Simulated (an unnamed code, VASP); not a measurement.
# Ga3P3H4 (GaP wire along [110], 24 atoms a period, H-terminated) in two plane-wave programs

One calculation is typed for both programs; each brings its own data sets. How far apart do they land? The cell is taken from a series of runs on this material, whose earlier steps may have relaxed, scaled, displaced or heated it; both programs get it as it stands.

Program: the unnamed code. Level of theory: plane waves, with VASP 6.6.1 beside it; PBE. Results are calculated unless marked as measured.

### 1. The starting structure

The cell holds 40 atoms: 16 H, 12 Ga and 12 P. Its edges and angles: a = 20.935 Å, b = 19.121 Å, c = 3.986 Å, α = 90.0°, β = 90.0°, γ = 90.0°. Vacuum lies along a and b. The structure's axis is c.

### 2. The unnamed code: single point, PBE

The unnamed code runs on its PAW soft_1 files.

With cell and atoms fixed, the geometry can't cause a difference; cores, projectors, grids and the points listed under the comparison can.

input.yaml

```yaml
crystal:
  lattice:
    - [20.935, 0.0, 0.0]
    - [0.0, 19.121, 0.0]
    - [0.0, 0.0, 3.9859293306]
  atoms:
    - { symbol: H, position: [0.154441489, 0.397009114, 0.0] }
    - { symbol: Ga, position: [0.205527088, 0.456871155, 0.0] }
    - { symbol: P, position: [0.402099286, 0.344311417, 0.0] }
    - { symbol: H, position: [0.430211519, 0.169872558, 0.0] }
    - { symbol: Ga, position: [0.46498319, 0.242154705, 0.0] }
    - { symbol: Ga, position: [0.467919276, 0.44386335, 0.0] }
    - { symbol: P, position: [0.662834151, 0.352337072, 0.0] }
    - { symbol: H, position: [0.704971022, 0.293749866, 0.0] }
    - { symbol: Ga, position: [0.725143578, 0.455616723, 0.0] }
    - { symbol: H, position: [0.237158087, 0.647381204, 0.235232827] }
    - { symbol: H, position: [0.780979116, 0.647459819, 0.321701549] }
    - { symbol: P, position: [0.282308183, 0.648016582, 0.5] }
    - { symbol: P, position: [0.270993221, 0.443242942, 0.5] }
    - { symbol: H, position: [0.297413791, 0.270666546, 0.5] }
    - { symbol: H, position: [0.291637302, 0.823800845, 0.5] }
    - { symbol: Ga, position: [0.33527151, 0.341317597, 0.5] }
    - { symbol: Ga, position: [0.340526671, 0.537296912, 0.5] }
    - { symbol: Ga, position: [0.336794166, 0.758923777, 0.5] }
    - { symbol: P, position: [0.531127803, 0.248759887, 0.5] }
    - { symbol: P, position: [0.535048436, 0.65338065, 0.5] }
    - { symbol: P, position: [0.533802437, 0.449226239, 0.5] }
    - { symbol: H, position: [0.558156007, 0.824596831, 0.5] }
    - { symbol: H, position: [0.573853811, 0.190681469, 0.5] }
    - { symbol: Ga, position: [0.596951424, 0.347931105, 0.5] }
    - { symbol: Ga, position: [0.59954219, 0.551172399, 0.5] }
    - { symbol: Ga, position: [0.60060338, 0.756826931, 0.5] }
    - { symbol: P, position: [0.790300589, 0.455778184, 0.5] }
    - { symbol: H, position: [0.837928524, 0.402845301, 0.5] }
    - { symbol: H, position: [0.829254786, 0.516502332, 0.5] }
    - { symbol: H, position: [0.780979116, 0.647459819, 0.678298451] }
    - { symbol: H, position: [0.237158087, 0.647381204, 0.764767173] }
    - { symbol: H, position: [0.184094838, 0.536328956, 0.0] }
    - { symbol: P, position: [0.404809426, 0.547729934, 0.0] }
    - { symbol: P, position: [0.400314663, 0.747257065, 0.0] }
    - { symbol: H, position: [0.439920058, 0.807773865, 0.0] }
    - { symbol: Ga, position: [0.471254759, 0.648371301, 0.0] }
    - { symbol: P, position: [0.664258434, 0.556644424, 0.0] }
    - { symbol: P, position: [0.664317827, 0.745944791, 0.0] }
    - { symbol: H, position: [0.700784216, 0.808945372, 0.0] }
    - { symbol: Ga, position: [0.740824122, 0.652889619, 0.0] }
kpoints:
  mp_grid: { grid: [1, 1, 21] }
  band_path: { path: ["Γ", Z], npoints: 90 }
scf:
  occupations: { method: fermi_dirac, width: 0.05 }
hamiltonian:
  xc: pbe
  pseudopotentials: { kind: paw, paw: { folder: soft_1 } }
output:
  dos: { e_range: [-5, 4] }
  write_potential: true
  write_density: true
  volumetric_format: npy
```

The run is started by

```
$ dft run input.yaml --threads 4 --pin off --max-ram 16384MiB --backend cpu --events-out ev --progress --plain --runs-dir out
```

Numbers of over 12 decimals in the logs are rounded to 6 here.

What it wrote:

```text
Engine: dft, x86_64-unknown-linux-gnu
Pseudopotentials: kind: paw
Pseudopotential: H, paw, valence charge 1, recommended cutoff 420 eV (normal), soft_1/H.paw
Pseudopotential: Ga, paw, valence charge 13, recommended cutoff 420 eV (normal), soft_1/Ga.paw
Pseudopotential: P, paw, valence charge 5, recommended cutoff 420 eV (normal), soft_1/P.paw
Functional definition: PBE
  parameter kappa = 0.804
  parameter beta = 0.066725
  exchange = pbe_x(kappa = kappa, mu = beta*pi^2/3)
  correlation = pbe_c(beta = beta)
Crystal: 40 atoms, lattice volume = 1595.560 Å³
Basis set: ecut = 420 eV, 31267 PW (Γ)
Bands: 156, of which v1, the nominal top of the filled ones, is band 116 counted from 1 (115 counted from 0)
Symmetry: 2 space group operations
Space group: Pm (ITA 6), of the structure as read, at distance tolerance 1.2e-4 Å
k-points: 11 of 21
Non-local potential: H, projectors of the file, l = 0: 2, l = 1: 1
Non-local potential: Ga, projectors of the file, l = 0: 2, l = 1: 2, l = 2: 3, l = 3: 1
Non-local potential: P, projectors of the file, l = 0: 2, l = 1: 2, l = 2: 1
PAW form: soft (Blöchl's): semilocal exchange-correlation on the pseudo side does not see the compensation charge
PAW one-centre angular grid: H, 110 points (default); XC on 64 Gauss nodes
PAW one-centre angular grid: Ga, 590 points (default); XC on 64 Gauss nodes
PAW one-centre angular grid: P, 110 points (default); XC on 64 Gauss nodes
Initial density: superposition of atomic densities (neutral atoms: chi_scale 0, normalization atom)
Initial wavefunctions: pseudopotential atomic-orbital guess
Functional: x = pbe(κ = 0.804, μ = 0.219515), c = pbe(β = 0.066725)
SCF iter   1: F=—  HF=-54730.800641 eV  |F-HF|=—  |Δ(HF+E_count)|=         —  Δρ=3.84e-2  dr2=2.39e1  ethr=3.10e-3  ⟨swp⟩=9.5  Hψ=9125  notcnv=0  defer=141
preconditioner: auto → Resta (q_TF=auto, 1.978 Å⁻¹)  ε∞=2.1  [insulator: Δε(μ)=2.396 eV  Ē_g=13.771 eV  σ=0.050 eV  W_gap=1.00  n_scr=210 (ndim 8)  ℏωp=14.2 eV  f_vac=0.534  D(μ)=0.00/eV (n_scr^D=0)  ε∞_Penn≈2.1  vacuum switching on, ρ_ref=1.4e-2 e/Å³]
SCF iter   2: F=—  HF=-54724.594235 eV  |F-HF|=—  |Δ(HF+E_count)|=    6.21e0  Δρ=1.81e-2  dr2=4.40e0  ethr=3.10e-3  ⟨swp⟩=4.0  Hψ=3516  notcnv=0  defer=358
SCF iter   3: F=—  HF=-54723.838675 eV  |F-HF|=—  |Δ(HF+E_count)|=   7.56e-1  Δρ=4.86e-3  dr2=1.01e0  ethr=1.90e-3  ⟨swp⟩=3.2  Hψ=3281  notcnv=0  defer=349
SCF iter   4: F=—  HF=-54723.584899 eV  |F-HF|=—  |Δ(HF+E_count)|=   2.54e-1  Δρ=1.69e-3  dr2=9.18e-2  ethr=4.34e-4  ⟨swp⟩=4.9  Hψ=3565  notcnv=0  defer=334
SCF iter   5: F=—  HF=-54723.586380 eV  |F-HF|=—  |Δ(HF+E_count)|=   1.48e-3  Δρ=7.69e-4  dr2=1.83e-2  ethr=3.95e-5  ⟨swp⟩=3.7  Hψ=2090  notcnv=0  defer=323
SCF iter   6: F=—  HF=-54723.585987 eV  |F-HF|=—  |Δ(HF+E_count)|=   3.93e-4  Δρ=2.95e-4  dr2=1.24e-3  ethr=7.90e-6  ⟨swp⟩=2.0  Hψ=2353  notcnv=0  defer=323
SCF iter   7: F=—  HF=-54723.587170 eV  |F-HF|=—  |Δ(HF+E_count)|=   1.18e-3  Δρ=1.06e-4  dr2=3.68e-4  ethr=5.33e-7  ⟨swp⟩=2.6  Hψ=2792  notcnv=0  defer=322
SCF iter   8: F=—  HF=-54723.587287 eV  |F-HF|=—  |Δ(HF+E_count)|=   1.17e-4  Δρ=3.70e-5  dr2=5.54e-5  ethr=1.59e-7  ⟨swp⟩=2.1  Hψ=2541  notcnv=0  defer=322
SCF iter   9: F=—  HF=-54723.587363 eV  |F-HF|=—  |Δ(HF+E_count)|=   7.61e-5  Δρ=1.53e-5  dr2=4.53e-6  ethr=2.39e-8  ⟨swp⟩=2.8  Hψ=3018  notcnv=0  defer=322
SCF iter  10: F=—  HF=-54723.587367 eV  |F-HF|=—  |Δ(HF+E_count)|=   4.68e-6  Δρ=6.84e-6  dr2=1.79e-6  ethr=1.95e-9  ⟨swp⟩=2.0  Hψ=2563  notcnv=0  defer=322
SCF iter  11: F=-54723.587368 eV  HF=-54723.587368 eV  |F-HF|=4.62e-8  |Δ(HF+E_count)|=   1.92e-7  Δρ=1.84e-6  dr2=7.58e-8  ethr=4.31e-11  ⟨swp⟩=17.7  Hψ=11758  notcnv=0
SCF 1 converged in 11 iterations: F = -54723.587368 eV  dr2 = 7.58e-8
  greatest PAW one-centre occupation: 0.995 electrons in one spin orbital (limit 2), on the Ga atom at site 16 (counted from 0), in its partial waves of l = 2
NSCF: frozen V_eff on 91 k-points
WARN: The output density's exchange-correlation potential varies sharply where the density is thin. Do not read a vacuum level from v_tot or v_xc, or from such a field of the output density. On a cell that repeats whose density bears no net charge and no dipole along the vacuum's axis use v_es (v_loc + v_h of the components); under efield.dipole_correction with no amplitude use v_es + v_field, which holds any externa [...]
SCF converged after 11 iterations
Free energy (F): -54723.587368 eV
Harris-Foulkes:  -54723.587368 eV  (|F-HF|=4.62e-8)
Internal energy: -54723.586291 eV  (E = F + TS)
E sigma→0 (E₀):  -54723.586829 eV
Entropy (-TS):   -0.001077 eV (-0.027 meV/atom)
Fermi energy:    -0.015946 eV
--- Per-component energies (eV) ---
  E_band       = -2516.683232
  E_kinetic    = 2367.015826
  E_local      = -107356.103746  (includes V_loc(G=0)·N_el)
  E_nonlocal   = -715.758224
  E_hartree    = 54878.536704
  E_xc         = -1768.585903
  E_vxc        = -1575.487399  (∫ρ·V_xc dr)
  E_paw        = -30607.913557  (= ΣΔE_a)
  E_vpaw       = -4993.415403  (= ΣTr[D̂ρ^β])
  E_aug_tail   = -0.017792  (compensation charges beyond the density's cutoff)
  E_ewald      = 28479.240401
  E_smearing   = -0.001077  (= −TS)
  E_closure    = 0.000000  (closes the sum)
  Σ components = -54723.587368   (vs F -54723.587368, Δ=0.00e0)
--- Band table (eV; the first three rows and the last of 11) ---
  k-point 0: bands = [... 112 lower, -1.6839, -1.4489, -1.0973, -0.2181, 0.1839, 0.4484, 0.7206, 0.9938, ... 36 higher]
  k-point 1: bands = [... 112 lower, -1.6795, -1.4363, -1.1736, -0.3315, 0.3139, 0.5686, 0.8541, 1.1098, ... 36 higher]
  k-point 2: bands = [... 112 lower, -1.7051, -1.4887, -1.3141, -0.6047, 0.6564, 0.8745, 1.1910, 1.3861, ... 36 higher]
  k-point 10: bands = [... 112 lower, -2.4335, -2.3955, -2.2782, -2.1240, 1.0123, 1.1135, 1.1426, 1.2152, ... 36 higher]
```

The job ended after 7.5 min (4 threads of Intel Xeon Platinum 8223CL at 3.00GHz (Skylake/Cascade Lake), shared host; peak memory 13 GiB).

### 3. VASP: single point, PBE

The same cell, functional, mesh and smearing now go to VASP, with its own data sets.

Lines of VASP's logs that name or quote its potential files are left out.

INCAR

```
SYSTEM = Ga3P3H4
PREC = Accurate
ENCUT = 400
EDIFF = 1E-06
NELM = 120
ISMEAR = -1
SIGMA = 0.05
LREAL = Auto
ALGO = Normal
GGA = PE
NBANDS = 144
LORBIT = 11
LWAVE = .FALSE.
LCHARG = .FALSE.
ISIF = 2
LASPH = .TRUE.
GGA_COMPAT = .FALSE.
EFERMI = MIDGAP
KPAR = 4
```

POSCAR

```
Ga3P3H4
1.0
   20.9350000000      0.0000000000      0.0000000000
    0.0000000000     19.1210000000      0.0000000000
    0.0000000000      0.0000000000      3.9859293306
H Ga P
16 12 12
Direct
    0.1544414890      0.3970091140      0.0000000000
    0.4302115190      0.1698725580      0.0000000000
    0.7049710220      0.2937498660      0.0000000000
    0.2371580870      0.6473812040      0.2352328270
    0.7809791160      0.6474598190      0.3217015490
    0.2974137910      0.2706665460      0.5000000000
    0.2916373020      0.8238008450      0.5000000000
    0.5581560070      0.8245968310      0.5000000000
    0.5738538110      0.1906814690      0.5000000000
    0.8379285240      0.4028453010      0.5000000000
    0.8292547860      0.5165023320      0.5000000000
    0.7809791160      0.6474598190      0.6782984510
    0.2371580870      0.6473812040      0.7647671730
    0.1840948380      0.5363289560      0.0000000000
    0.4399200580      0.8077738650      0.0000000000
    0.7007842160      0.8089453720      0.0000000000
    0.2055270880      0.4568711550      0.0000000000
    0.4649831900      0.2421547050      0.0000000000
    0.4679192760      0.4438633500      0.0000000000
    0.7251435780      0.4556167230      0.0000000000
    0.3352715100      0.3413175970      0.5000000000
    0.3405266710      0.5372969120      0.5000000000
    0.3367941660      0.7589237770      0.5000000000
    0.5969514240      0.3479311050      0.5000000000
    0.5995421900      0.5511723990      0.5000000000
    0.6006033800      0.7568269310      0.5000000000
    0.4712547590      0.6483713010      0.0000000000
    0.7408241220      0.6528896190      0.0000000000
    0.4020992860      0.3443114170      0.0000000000
    0.6628341510      0.3523370720      0.0000000000
    0.2823081830      0.6480165820      0.5000000000
    0.2709932210      0.4432429420      0.5000000000
    0.5311278030      0.2487598870      0.5000000000
    0.5350484360      0.6533806500      0.5000000000
    0.5338024370      0.4492262390      0.5000000000
    0.7903005890      0.4557781840      0.5000000000
    0.4048094260      0.5477299340      0.0000000000
    0.4003146630      0.7472570650      0.0000000000
    0.6642584340      0.5566444240      0.0000000000
    0.6643178270      0.7459447910      0.0000000000
```

KPOINTS

```
Automatic mesh
0
Gamma
1 1 21
0 0 0
```

Potentials, in the order of the species: H, Ga_d and P (PBE family, release 64).

The run is started by

```
$ mpirun -np 4 vasp_std
```

What it wrote:

```text
[banner, memory and clock lines left out]
running    4 mpi-ranks, on    1 nodes
[...]
LDA part: xc-table for (Slater+PW92), standard interpolation
 POSCAR, INCAR and KPOINTS ok, starting setup
[...]
entering main loop
       N       E                     dE             d eps       ncg     rms          rms(c)
DAV:   1     0.166717379845E+04    0.16672E+04   -0.86378E+04  3568   0.131E+03
DAV:   2     0.796471564167E+02   -0.15875E+04   -0.15199E+04  4144   0.340E+02
DAV:   3    -0.147299892029E+03   -0.22695E+03   -0.22471E+03  3768   0.138E+02
DAV:   4    -0.165850055878E+03   -0.18550E+02   -0.18471E+02  4280   0.395E+01
[...]
DAV:  26    -0.158558705451E+03   -0.80220E-05   -0.50354E-07  2400   0.127E-03    0.295E-04
DAV:  27    -0.158558706774E+03   -0.13234E-05   -0.14109E-07  2624   0.131E-03    0.174E-04
DAV:  28    -0.158558707454E+03   -0.68031E-06   -0.10025E-07  2312   0.743E-04
   1 F= -.15855871E+03 E0= -.15855811E+03  d E =-.119227E-02
```

OUTCAR, selected parts (step 3):

```text
  Total       -1.9644644     -1.7357764     -1.5016249     -0.0303442      0.0000000      0.0000000
  in kB       -1.9726116     -1.7429752     -1.5078525     -0.0304701      0.0000000      0.0000000
  external PRESSURE =      -1.7411464 kB  Pullay stress =       0.0000000 kB

 POSITION                                       TOTAL-FORCE (eV/Angst)
 -----------------------------------------------------------------------------------
      3.23323      7.59121      0.00000         0.014296      0.018147      0.000000
      9.00648      3.24813      0.00000         0.007759      0.011056      0.000000
     14.75857      5.61679      0.00000        -0.010501      0.012971      0.000000
      4.96490     12.37858      0.93762         0.010339      0.000915      0.004365
     16.34980     12.38008      1.28228        -0.012288      0.000627     -0.016533
      6.22636      5.17542      1.99296         0.007291      0.011421      0.000000
      6.10543     15.75190      1.99296         0.009320     -0.012521      0.000000
     11.68500     15.76712      1.99296         0.006843     -0.010384      0.000000
     12.01363      3.64602      1.99296        -0.013283      0.012041      0.000000
     17.54203      7.70281      1.99296        -0.007020      0.007223      0.000000
     17.36045      9.87604      1.99296        -0.007988     -0.007513      0.000000
     16.34980     12.38008      2.70365        -0.012288      0.000627      0.016533
      4.96490     12.37858      3.04831         0.010339      0.000915     -0.004365
      3.85403     10.25515      0.00000         0.003463     -0.009205      0.000000
[...]
-----------------------------------------------------------------------------------
    total drift:                                0.005566     -0.001297      0.000023

  FREE ENERGIE OF THE ION-ELECTRON SYSTEM (eV)
  ---------------------------------------------------
  free  energy   TOTEN  =      -158.5587074543 eV

  energy  without entropy=     -158.5575151887  energy(sigma->0) =     -158.55811132

[... 3 further parts left out ...]
[key lines of the parts left out:]
E-fermi :  -0.7835
```

The gap is read on the k-mesh alone, so it is an upper bound where the band edges lie off the mesh.

### 4. Side by side

Known differences besides the potentials themselves: the cutoff is 420 eV in the unnamed code and 400 eV in VASP (PREC = Accurate, projectors in real space). Total energies have different zeros and are not compared.

The two programs side by side:

| quantity | unnamed code | VASP | difference |
| --- | --- | --- | --- |
| gap on the k mesh (eV) | 0.402 | 0.389 | +0.013 |

A gap on the mesh is an upper bound, since the band edges may lie between its points.

### 5. What came out

* difference in gap on the k mesh (single point, PBE): 0.013 eV

The difference in gap on the k mesh is 0.013 eV (single point, PBE), within the 0.08 eV picked in this series as the mark of a large difference. Such differences can come from data sets, numerical settings and the points named under the comparisons, not from the functional's error against experiment.

[Lines on the potential files, build, host, timing and source positions are cut from VASP's logs without a mark.]

[Logs are printed without paths, hosts, clocks, repeated set-up lines and the standing remarks that a program may print on its own settings, such as how far it seeks lower states.]

[Hosts, paths, dates, database ids (printed as entryN), source tags and the programs' standing remarks are cut or masked in the printed files.]

[VASP runs that did not converge can be left out without a line of their own.]
